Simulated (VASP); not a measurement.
Output of a VASP run:

### OSZICAR
```
...
       N       E                     dE             d eps       ncg     rms          rms(c)
DAV:   1    -0.337375087609E+02   -0.47202E-01   -0.14993E+00  1604   0.147E+01    0.268E+00
DAV:   2    -0.336967039622E+02    0.40805E-01   -0.12299E-01  1632   0.351E+00    0.700E-01
DAV:   3    -0.336889685178E+02    0.77354E-02   -0.20805E-02  1828   0.133E+00    0.306E-01
DAV:   4    -0.336885979503E+02    0.37057E-03   -0.12509E-03  1896   0.302E-01    0.192E-01
DAV:   5    -0.336885256249E+02    0.72325E-04   -0.32692E-04  1860   0.163E-01    0.541E-02
DAV:   6    -0.336885199345E+02    0.56905E-05   -0.53798E-05  1988   0.674E-02    0.950E-03
DAV:   7    -0.336885195350E+02    0.39947E-06   -0.63827E-06  1676   0.213E-02
   2 F= -.33688520E+02 E0= -.33685240E+02  d E =0.178709E-02
       N       E                     dE             d eps       ncg     rms          rms(c)
DAV:   1    -0.337098444827E+02   -0.21325E-01   -0.56330E-01  1604   0.894E+00    0.167E+00
DAV:   2    -0.336944883295E+02    0.15356E-01   -0.45860E-02  1632   0.215E+00    0.432E-01
DAV:   3    -0.336915321799E+02    0.29561E-02   -0.78203E-03  1824   0.813E-01    0.197E-01
DAV:   4    -0.336914089884E+02    0.12319E-03   -0.47040E-04  1904   0.188E-01    0.122E-01
DAV:   5    -0.336914076723E+02    0.13161E-05   -0.12836E-04  1848   0.103E-01    0.329E-02
DAV:   6    -0.336914112410E+02   -0.35687E-05   -0.19743E-05  1976   0.412E-02    0.546E-03
DAV:   7    -0.336914109532E+02    0.28780E-06   -0.22516E-06  1304   0.131E-02
   3 F= -.33691411E+02 E0= -.33687877E+02  d E =-.110433E-02
       N       E                     dE             d eps       ncg     rms          rms(c)
DAV:   1    -0.336975408634E+02   -0.61296E-02   -0.26956E-01  1608   0.570E+00    0.564E-01
DAV:   2    -0.336933426851E+02    0.41982E-02   -0.14789E-02  1656   0.116E+00    0.248E-01
DAV:   3    -0.336918850042E+02    0.14577E-02   -0.30489E-03  1908   0.523E-01    0.699E-02
DAV:   4    -0.336918951448E+02   -0.10141E-04   -0.18865E-04  1816   0.129E-01    0.274E-02
DAV:   5    -0.336918924217E+02    0.27231E-05   -0.12819E-05  1940   0.286E-02    0.902E-03
DAV:   6    -0.336918923535E+02    0.68144E-07   -0.98626E-07   968   0.120E-02
   4 F= -.33691892E+02 E0= -.33688524E+02  d E =-.481400E-03
       N       E                     dE             d eps       ncg     rms          rms(c)
DAV:   1    -0.336924587183E+02   -0.56630E-03   -0.22112E-02  1600   0.163E+00    0.162E-01
DAV:   2    -0.336921064016E+02    0.35232E-03   -0.12164E-03  1660   0.331E-01    0.710E-02
DAV:   3    -0.336919866167E+02    0.11978E-03   -0.24825E-04  1904   0.148E-01    0.200E-02
DAV:   4    -0.336919867311E+02   -0.11441E-06   -0.15040E-05  1740   0.361E-02    0.789E-03
DAV:   5    -0.336919866976E+02    0.33475E-07   -0.95311E-07  1072   0.835E-03
   5 F= -.33691987E+02 E0= -.33688582E+02  d E =-.575744E-03
       N       E                     dE             d eps       ncg     rms          rms(c)
DAV:   1    -0.336919483493E+02    0.38382E-04   -0.48490E-03  1912   0.125E+00    0.262E-02
DAV:   2    -0.336920080797E+02   -0.59730E-04   -0.70813E-04  1608   0.227E-01    0.116E-02
DAV:   3    -0.336920038730E+02    0.42067E-05   -0.16211E-05  2024   0.383E-02    0.761E-03
DAV:   4    -0.336920024854E+02    0.13876E-05   -0.53351E-06  1344   0.182E-02    0.717E-03
DAV:   5    -0.336920023357E+02    0.14970E-06   -0.89101E-07   820   0.970E-03
   6 F= -.33692002E+02 E0= -.33688521E+02  d E =-.156381E-04
```

**OUTCAR**
```
------------------------ aborting loop because EDIFF is reached ----------------------------------------
  FORCE on cell =-STRESS in cart. coord.  units (eV):
  Direction    XX          YY          ZZ          XY          YZ          ZX
  --------------------------------------------------------------------------------------
  Total        0.0080905      0.0080905      0.0095528      0.0000000      0.0000000      0.0000000
  in kB        0.3381836      0.3381835      0.3993105      0.0000000      0.0000000      0.0000000
  external PRESSURE =       0.3585592 kB  Pullay stress =       0.0000000 kB
  volume of cell :       38.33
      direct lattice vectors                 reciprocal lattice vectors
     3.081553751 -0.000000000 -0.000000000     0.324511620  0.187356892  0.000000000
    -1.540776876  2.668703537  0.000000000     0.000000000  0.374713784  0.000000000
     0.000000000 -0.000000000  4.660804254     0.000000000 -0.000000000  0.214555245
  FREE ENERGIE OF THE ION-ELECTRON SYSTEM (eV)
  ---------------------------------------------------
  free  energy   TOTEN  =       -33.6920023357 eV

  energy  without entropy=      -33.6850391010  energy(sigma->0) =      -33.68852072

 reached required accuracy - stopping structural energy minimisation
```
(Selected blocks of OUTCAR.)

### POSCAR
```
W2C
1
    3.0700500000     0.0000000000     0.0000000000
   -1.5350250000     2.6587410000     0.0000000000
    0.0000000000     0.0000000000     4.6784300000
W C
2 1
Direct
  0.3333330000   0.6666670000   0.7463300000
  0.6666670000   0.3333330000   0.2536700000
  0.0000000000   0.0000000000   0.0000000000
```

**Question.** Write an INCAR and KPOINTS that could have produced this output.

**Answer.** Several could match; the one computed here: the input of the run itself, revPBE GGA, plane waves, VASP's PBE PAW potentials (set 64).

INCAR:
```
ALGO=Normal
EDIFF=1E-6
EDIFFG=-0.01
ENCUT=400
GGA=RE
IBRION=2
ISIF=3
ISMEAR=0
LASPH=.TRUE.
LCHARG=.FALSE.
LMAXMIX=6
LREAL=.FALSE.
LWAVE=.FALSE.
NELM=100
NSW=50
PREC=Accurate
SIGMA=0.1
SYSTEM=W2C
```

### KPOINTS
```
K-points
0
G
  8 8 5
0 0 0
```

POTCAR, in this order: W_sv C (PBE.64 set). Program: vasp_std.

At this cut-off the stress carries a Pulay error, which pulls relaxed volumes low.

The structure comes from a computed database's W2C entry; how it stands against other phases isn't given here. This run relaxes it. Symmetry was kept, so distortions that lower it aren't found. The run is one of a series of settings (EDIFFG = -0.01, GGA = RE, IBRION = 2, ISIF = 3, NSW = 50 against the base run), some of them coarse on purpose.
